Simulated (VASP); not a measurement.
Level of theory: AM05 GGA, VASP's PBE PAW potentials (set 64) (plane waves; VASP).

A VASP calculation is set up with these files.

POSCAR:
```
Dy
1
    1.8048381078    -3.1260711033     0.0000000000
    1.8048381078     3.1260711033     0.0000000000
    0.0000000000     0.0000000000     5.5655083759
Dy
2
Direct
  0.3333330000   0.6666670000   0.2500000000
  0.6666670000   0.3333330000   0.7500000000
```

### KPOINTS
```
kpoints
0
G
  12 12 7
0 0 0
```

**INCAR**
```
SYSTEM=Dy
PREC=Accurate; ENCUT=520; LREAL=.False.
LASPH=.True.
EDIFF=1E-7; NELM=100; ALGO=Normal
LMAXMIX=6
ISMEAR=1; SIGMA=0.1
GGA=AM
IBRION=2; NSW=30; ISIF=4
EDIFFG=-0.01
LWAVE=.False.; LCHARG=.False.
```

POTCAR, in this order: Dy_3 (PBE.64 set). Program: vasp_std.

Output

**OUTCAR**
```
 ion  position               nearest neighbor table
   1  0.333  0.667  0.250-   2 3.48   2 3.48   2 3.48   2 3.48   2 3.48   2 3.48
   2  0.667  0.333  0.750-   1 3.48   1 3.48   1 3.48   1 3.48   1 3.48   1 3.48
  LATTYP: Found a hexagonal cell.
 ALAT       =     3.6096760434
 C/A-ratio  =     1.5418304327
 Subroutine PRICEL returns:
 Original cell was already a primitive cell.
 Subroutine GETGRP returns: Found 24 space group operations
The static configuration has the point symmetry D_3d.
 The point group associated with its full space group is D_6h.
The dynamic configuration has the point symmetry D_3d.
 Subroutine INISYM returns: Found 24 space group operations
 Subroutine IBZKPT returns following result:
 Found     76 irreducible k-points:

 Following reciprocal coordinates:
            Coordinates               Weight
  0.000000  0.000000  0.000000      1.000000
  0.083333 -0.000000  0.000000      6.000000
  0.166667  0.000000  0.000000      6.000000
  0.250000  0.000000  0.000000      6.000000
  0.333333  0.000000  0.000000      6.000000
  0.416667  0.000000  0.000000      6.000000
  0.500000  0.000000  0.000000      3.000000
...
```

### OSZICAR
```
       N       E                     dE             d eps       ncg     rms          rms(c)
DAV:   1     0.502544107473E+02    0.50254E+02   -0.88897E+03  1976   0.125E+03
DAV:   2    -0.607785864405E+01   -0.56332E+02   -0.55189E+02  1986   0.312E+02
DAV:   3    -0.934725842441E+01   -0.32694E+01   -0.30699E+01  2727   0.413E+01
DAV:   4    -0.947137432465E+01   -0.12412E+00   -0.11578E+00  2641   0.848E+00
DAV:   5    -0.947552831039E+01   -0.41540E-02   -0.41492E-02  2791   0.107E+00    0.244E+01
DAV:   6    -0.946617879999E+01    0.93495E-02   -0.26793E-02  3060   0.148E+00    0.145E+01
DAV:   7    -0.946783125347E+01   -0.16525E-02   -0.48861E-02  3012   0.201E+00    0.219E-01
DAV:   8    -0.946739738035E+01    0.43387E-03   -0.25291E-03  2531   0.421E-01    0.716E-02
DAV:   9    -0.946739375970E+01    0.36206E-05   -0.23839E-04  2580   0.142E-01    0.312E-02
DAV:  10    -0.946739043873E+01    0.33210E-05   -0.26989E-05  2556   0.430E-02    0.290E-02
DAV:  11    -0.946739020499E+01    0.23373E-06   -0.20813E-06  2423   0.136E-02    0.228E-03
DAV:  12    -0.946739025729E+01   -0.52299E-07   -0.29561E-07  2164   0.519E-03
   1 F= -.94673903E+01 E0= -.94666048E+01  d E =-.946739E+01
       N       E                     dE             d eps       ncg     rms          rms(c)
DAV:   1    -0.947116492357E+01   -0.37747E-02   -0.13407E-01  1976   0.278E+00    0.238E-01
DAV:   2    -0.946941931167E+01    0.17456E-02   -0.29273E-03  2571   0.576E-01    0.153E-01
DAV:   3    -0.946863476641E+01    0.78455E-03   -0.94218E-04  2497   0.256E-01    0.857E-02
DAV:   4    -0.946863638913E+01   -0.16227E-05   -0.18230E-04  2877   0.106E-01    0.371E-02
DAV:   5    -0.946863635216E+01    0.36974E-07   -0.41468E-06  2637   0.162E-02    0.130E-02
DAV:   6    -0.946863602009E+01    0.33207E-06   -0.59477E-07  2718   0.640E-03    0.266E-03
DAV:   7    -0.946863600117E+01    0.18920E-07   -0.60614E-08  1283   0.224E-03
   2 F= -.94686360E+01 E0= -.94680332E+01  d E =-.124574E-02
       N       E                     dE             d eps       ncg     rms          rms(c)
DAV:   1    -0.947204460444E+01   -0.34086E-02   -0.15489E-01  1976   0.299E+00    0.256E-01
DAV:   2    -0.946999526193E+01    0.20493E-02   -0.34063E-03  2541   0.620E-01    0.164E-01
DAV:   3    -0.946908783851E+01    0.90742E-03   -0.10708E-03  2482   0.271E-01    0.958E-02
DAV:   4    -0.946908692414E+01    0.91437E-06   -0.21173E-04  2857   0.114E-01    0.403E-02
DAV:   5    -0.946908682961E+01    0.94530E-07   -0.48796E-06  2651   0.176E-02    0.129E-02
DAV:   6    -0.946908647461E+01    0.35500E-06   -0.70580E-07  2731   0.685E-03    0.284E-03
DAV:   7    -0.946908645543E+01    0.19185E-07   -0.69294E-08  1188   0.238E-03
   3 F= -.94690865E+01 E0= -.94687078E+01  d E =-.169620E-02
```

**OUTCAR**
```
------------------------ aborting loop because EDIFF is reached ----------------------------------------
  FORCE on cell =-STRESS in cart. coord.  units (eV):
  Direction    XX          YY          ZZ          XY          YZ          ZX
  --------------------------------------------------------------------------------------
  Total       -0.5131632     -0.5131631     -0.5172146     -0.0000000     -0.0000000      0.0000000
  in kB      -13.0916416    -13.0916400    -13.1950016     -0.0000000     -0.0000000      0.0000000
  external PRESSURE =     -13.1260944 kB  Pullay stress =       0.0000000 kB
  volume of cell :       62.80
      direct lattice vectors                 reciprocal lattice vectors
     1.795270457 -3.109499458  0.000000000     0.278509568 -0.160797584 -0.000000000
     1.795270457  3.109499458 -0.000000000     0.278509568  0.160797584 -0.000000000
     0.000000000 -0.000000000  5.624987676     0.000000000  0.000000000  0.177778167
 POSITION                                       TOTAL-FORCE (eV/Angst)
 -----------------------------------------------------------------------------------
      1.79527      1.03650      1.40625        -0.000000      0.000000      0.000000
      1.79527     -1.03650      4.21874         0.000000     -0.000000      0.000000
 -----------------------------------------------------------------------------------
    total drift:                                0.000003      0.000101     -0.000011
  FREE ENERGIE OF THE ION-ELECTRON SYSTEM (eV)
  ---------------------------------------------------
  free  energy   TOTEN  =        -9.4690864554 eV

  energy  without entropy=       -9.4679504830  energy(sigma->0) =       -9.46870780

 reached required accuracy - stopping structural energy minimisation
```
(Selected blocks of OUTCAR.)

### CONTCAR
```
Dy
   1.00000000000000
     1.7952704565831297   -3.1094994581877748    0.0000000000000000
     1.7952704565831297    3.1094994581877748   -0.0000000000000000
     0.0000000000000000   -0.0000000000000000    5.6249876758596420
  Dy
     2
Direct
     0.3333330000000032    0.6666669999999968    0.2500000000000000
     0.6666669999999968    0.3333330000000032    0.7500000000000000
```

The 4f electrons are frozen in the core of the lanthanide potential, so the 4f levels and their magnetism are missing.

The crystal is elemental Dy, a metal, in the hcp structure, run without spin polarisation. This cell is one point of a volume scan, at 1.03 of the reference volume. Symmetry was kept, so distortions that lower it aren't found.
